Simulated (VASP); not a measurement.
All values below come from SCAN meta-GGA, VASP's PBE PAW potentials (set 64) (plane waves; VASP 6.6.1).

VASP input:

### KPOINTS
```
Automatic mesh
0
Gamma
5 5 3
0 0 0
```

### INCAR
```
SYSTEM = PbI2
PREC = Accurate
ENCUT = 520
EDIFF = 1E-6
NELM = 100
ALGO = Normal
LREAL = .FALSE.
LASPH = .TRUE.
ISMEAR = 0
SIGMA = 0.05
METAGGA = SCAN
LMIXTAU = .TRUE.
LMAXMIX = 4
LWAVE = .FALSE.
LCHARG = .FALSE.
IBRION = 2
ISIF = 3
NSW = 60
EDIFFG = -0.02
```

### POSCAR
```
PbI2
1.0
  2.3035042882  -3.9897866264   0.0000000000
  2.3035042882   3.9897866264   0.0000000000
  0.0000000000   0.0000000000   7.1308821550
Pb I
1 2
direct
  1.0000000000   0.0000000000   1.0000000000
  0.3333330000   0.6666670000   0.2615038205
  0.6666670000   0.3333330000   0.7384961795
```

POTCAR, in this order: Pb_d I (PBE.64 set). Program: vasp_std.

**Question.** Predict the energy per atom (σ→0).

**Answer.** 
The energy per atom (σ→0) comes out as -50.367 eV/atom. Its zero is set by the potentials, so it isn't a cohesive energy.

OSZICAR:
```
...
DAV:   2    -0.151099622178E+03    0.45352E-04   -0.62496E-04   464   0.276E-01    0.422E-02
DAV:   3    -0.151099598511E+03    0.23668E-04   -0.12411E-04   492   0.149E-01    0.216E-02
DAV:   4    -0.151099572751E+03    0.25760E-04   -0.54713E-05   532   0.976E-02    0.351E-03
DAV:   5    -0.151099584547E+03   -0.11796E-04   -0.45117E-05   436   0.797E-02    0.376E-03
DAV:   6    -0.151099582356E+03    0.21909E-05   -0.42362E-06   436   0.217E-02    0.228E-03
DAV:   7    -0.151099585407E+03   -0.30518E-05   -0.70302E-07   340   0.103E-02    0.102E-03
DAV:   8    -0.151099584456E+03    0.95186E-06   -0.61383E-07   340   0.102E-02
   2 F= -.15109958E+03 E0= -.15109958E+03  d E =-.139743E-03
```

The compound is PbI2 in the 1T layered structure. This run relaxes it. Symmetry was kept, so distortions that lower it aren't found. The start is the result of an earlier pass.
